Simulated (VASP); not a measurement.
RbSrCl3 (cubic perovskite), r²SCAN single-point calculation: the unnamed code's output and VASP's

```xyz
5
Lattice="5.6458 0.0000 0.0000 0.0000 5.6458 0.0000 0.0000 0.0000 5.6458" Properties=species:S:1:pos:R:3 pbc="T T T"
Rb    0.0000    0.0000    0.0000
Sr    2.8229    2.8229    2.8229
Cl    2.8229    2.8229    0.0000
Cl    2.8229    0.0000    2.8229
Cl    0.0000    2.8229    2.8229
```

The unnamed code printed

```
SCF 1 converged in 6 iterations: F = -10096.427900 eV  dr2 = 2.02e-9
  greatest PAW one-centre occupation: 0.988 electrons in one spin orbital (limit 2), on the Sr atom at site 1 (counted from 0), in its partial waves of l = 0
NSCF: frozen V_eff on 4 k-points
SCF converged after 6 iterations
Free energy (F): -10096.427900 eV
Harris-Foulkes:  -10096.427900 eV  (|F-HF|=3.87e-9)
Internal energy: -10096.427900 eV  (E = F + TS)
E sigma→0 (E₀):  -10096.427900 eV
Fermi energy:    0.568565 eV
--- Per-component energies (eV) ---
  E_band       = -328.473700
  E_kinetic    = 922.469353
  E_local      = -2256.928707  (includes V_loc(G=0)·N_el)
  E_nonlocal   = 458.178481
  E_hartree    = 654.583574
  E_xc         = -602.426618
  E_vxc        = -736.204961  (∫ρ·V_xc dr)
  E_paw        = -7350.145360  (= ΣΔE_a)
  E_vpaw       = -65.153426  (= ΣTr[D̂ρ^β])
  E_aug_tail   = 0.000107  (compensation charges beyond the density's cutoff)
  E_vtau       = 39.998041  (kinetic-family band-sum trace: ∫τ·v_τ [+ j·A + Jᵃ·Aᵃ] dr)
  E_ewald      = -1921.456546
  E_core_change = -0.702184  (= ΣΔE_core)
  E_smearing   = -0.000000  (= −TS)
  E_closure    = 0.000000  (closes the sum)
  Σ components = -10096.427900   (vs F -10096.427900, Δ=0.00e0)
--- Forces (eV/Å), atoms counted from 1 ---
  atom   1  Rb    -0.00000000    -0.00000000    -0.00000000
  atom   2  Sr     0.00000000    -0.00000000    -0.00000000
  atom   3  Cl     0.00000000     0.00000000     0.00000000
  atom   4  Cl     0.00000000    -0.00000000    -0.00000000
  atom   5  Cl     0.00000000     0.00000000    -0.00000000
  max |Σ_I F_I| component: 7.00e-29 eV/Å
--- Stress (GPa, compression-positive) ---
        0.010655      -0.000000       0.000000
        0.000000       0.010655       0.000000
        0.000000       0.000000       0.010655
  P = ⅓ Tr σ = 0.0107 GPa (0.107 kbar)
--- Band table (eV; the first three rows and the last of 10) ---
  k-point 0: bands = ["-32.4816", "-25.1018", "-13.9935", "-13.9935", "-13.9935", "-12.5409", "-12.3393", "-12.3393", "-8.5903", "-8.5903", "-8.5903", "-0.4889", "-0.4889", "-0.4889", "0.1477", "0.1477", "0.1477", "0.3546", "0.3546", "0.3546", "5.9391", "7.2322", "7.2322", "7.2322", "8.0277"]
  k-point 1: bands = ["-32.4813", "-25.1017", "-14.1865", "-13.9928", "-13.9928", "-12.4879", "-12.3383", "-12.0995", "-8.5891", "-8.5891", "-8.5874", "-0.6979", "-0.4385", "-0.4385", "-0.0210", "0.0559", "0.0559", "0.0979", "0.3072", "0.3072", "6.5156", "7.3496", "7.7519", "7.7519", "8.2404"]
  k-point 2: bands = ["-32.4810", "-25.1016", "-14.3374", "-13.9920", "-13.9920", "-12.4791", "-12.3373", "-11.8528", "-8.5879", "-8.5879", "-8.5846", "-0.9935", "-0.3506", "-0.3506", "-0.2529", "-0.0885", "-0.0885", "0.0496", "0.2790", "0.2790", "7.4913", "7.5779", "7.8964", "8.5095", "8.5095"]
  k-point 9: bands = ["-32.4799", "-25.1011", "-14.3338", "-14.3338", "-14.3338", "-11.8501", "-11.8501", "-11.8501", "-8.6033", "-8.6033", "-8.6033", "-1.4625", "-0.7285", "-0.7285", "-0.7028", "-0.7028", "-0.7028", "0.5686", "0.5686", "0.5686", "7.7673", "8.4646", "8.4646", "8.4646", "9.8085"]
```

Each program uses its own PAW datasets. VASP's cell holds 40 valence electrons and the unnamed code's 40. The unnamed code's stress includes a Pulay correction; VASP's doesn't.

What does VASP give for the same cell and level of theory?

gap between bands v and c 5.37 eV; least direct gap 5.58 eV; pressure 0.0 GPa.

From OUTCAR

```
k-points           NKPTS =     10   k-points in BZ     NKDIM =     10   number of bands    NBANDS=     28

   NELECT =      40.0000    total number of electrons

   dimension x,y,z NGX =    42 NGY =   42 NGZ =   42
   dimension x,y,z NGXF=    84 NGYF=   84 NGZF=   84

  energy-cutoff  :      520.00
  volume of cell :      179.96
      direct lattice vectors                 reciprocal lattice vectors
     5.645808204  0.000000000  0.000000000     0.177122560  0.000000000  0.000000000
     0.000000000  5.645808204  0.000000000     0.000000000  0.177122560  0.000000000
     0.000000000  0.000000000  5.645808204     0.000000000  0.000000000  0.177122560

 k-points in reciprocal lattice and weights: KPOINTS created by Atomic Simulation Env
   0.00000000  0.00000000  0.00000000       0.016
   0.25000000  0.00000000  0.00000000       0.094
   0.50000000  0.00000000  0.00000000       0.047
   0.25000000  0.25000000  0.00000000       0.188
   0.50000000  0.25000000  0.00000000       0.188
   0.50000000  0.50000000  0.00000000       0.047
   0.25000000  0.25000000  0.25000000       0.125
   0.50000000  0.25000000  0.25000000       0.188
   ...

 E-fermi :  -1.8844

 k-point     1 :       0.0000    0.0000    0.0000
  band No.  band energies     occupation
      1     -35.1279      2.00000
      2     -27.5979      2.00000
      3     -16.6344      2.00000
      4     -16.6344      2.00000
      5     -16.6344      2.00000
      6     -15.0819      2.00000
      7     -14.8806      2.00000
      8     -14.8806      2.00000
      9     -11.1060      2.00000
     10     -11.1060      2.00000
     11     -11.1060      2.00000
     12      -3.0244      2.00000
     13      -3.0244      2.00000
     14      -3.0244      2.00000
     15      -2.3853      2.00000
     16      -2.3853      2.00000
     17      -2.3853      2.00000
     18      -2.1728      2.00000
     19      -2.1728      2.00000
     20      -2.1728      2.00000
     21       3.4081      0.00000
     22       4.6978      0.00000
     23       4.6978      0.00000
     24       4.6978      0.00000
     25       5.4999      0.00000
     26       5.4999      0.00000
     27       6.9052      0.00000
     28       6.9052      0.00000

 k-point     2 :       0.2500    0.0000    0.0000
  band No.  band energies     occupation
      1     -35.1276      2.00000
      2     -27.5978      2.00000
      3     -16.8144      2.00000
      4     -16.6337      2.00000
      5     -16.6337      2.00000
      6     -15.0295      2.00000
      7     -14.8796      2.00000
      8     -14.6545      2.00000
      9     -11.1048      2.00000
     10     -11.1048      2.00000
     11     -11.1032      2.00000
     12      -3.2312      2.00000
     13      -2.9736      2.00000
     14      -2.9736      2.00000
     15      -2.5518      2.00000
     16      -2.4777      2.00000
     17      -2.4777      2.00000
     18      -2.4351      2.00000
     19      -2.2210      2.00000
     20      -2.2210      2.00000
     21       3.9840      0.00000
     22       4.8149      0.00000
     23       5.2172      0.00000
     24       5.2172      0.00000
     25       5.7117      0.00000
     26       5.9217      0.00000
     27       6.9123      0.00000
     28       7.1665      0.00000

 k-point     3 :       0.5000    0.0000    0.0000
  band No.  band energies     occupation
      1     -35.1273      2.00000
      2     -27.5977      2.00000
      3     -16.9580      2.00000
      4     -16.6330      2.00000
      5     -16.6330      2.00000
      6     -15.0202      2.00000
      7     -14.8785      2.00000
      8     -14.4171      2.00000
      9     -11.1036      2.00000
     10     -11.1036      2.00000
     11     -11.1003      2.00000
     12      -3.5242      2.00000
     13      -2.8848      2.00000
     14      -2.8848      2.00000
     15      -2.7866      2.00000
     16      -2.6235      2.00000
     17      -2.6235      2.00000
     18      -2.4835      2.00000
     19      -2.2498      2.00000
     20      -2.2498      2.00000
     21       4.9560      0.00000
     22       5.0471      0.00000
     23       5.3617      0.00000
     24       5.9666      0.00000
     25       5.9666      0.00000
     26       6.4711      0.00000
     27       6.9031      0.00000
     28       7.3093      0.00000

 ...

  Total        0.0487343      0.0487343      0.0487343     -0.0000000     -0.0000000      0.0000000
  in kB        0.4338775      0.4338775      0.4338775     -0.0000000     -0.0000000      0.0000000
  external PRESSURE =       0.4338775 kB  Pullay stress =       0.0000000 kB

 POSITION                                       TOTAL-FORCE (eV/Angst)
 -----------------------------------------------------------------------------------
      0.00000      0.00000      0.00000         0.000000      0.000000      0.000000
      2.82290      2.82290      2.82290         0.000000      0.000000      0.000000
      2.82290      2.82290      0.00000         0.000000      0.000000      0.000000
      2.82290      0.00000      2.82290         0.000000      0.000000      0.000000
      0.00000      2.82290      2.82290         0.000000      0.000000      0.000000
 -----------------------------------------------------------------------------------
    total drift:                                0.000000     -0.000000     -0.000000

  FREE ENERGIE OF THE ION-ELECTRON SYSTEM (eV)
  ---------------------------------------------------
  free  energy   TOTEN  =       -59.8236496996 eV

  energy  without entropy=      -59.8236496996  energy(sigma->0) =      -59.82364970
```

The r2SCAN single point behind this (5 atoms in its input) needed 2.5 min of wall time on one MPI rank of Intel Xeon Platinum 8488C. Command: `mpirun -np 1 vasp_std`. The host was shared with other jobs.
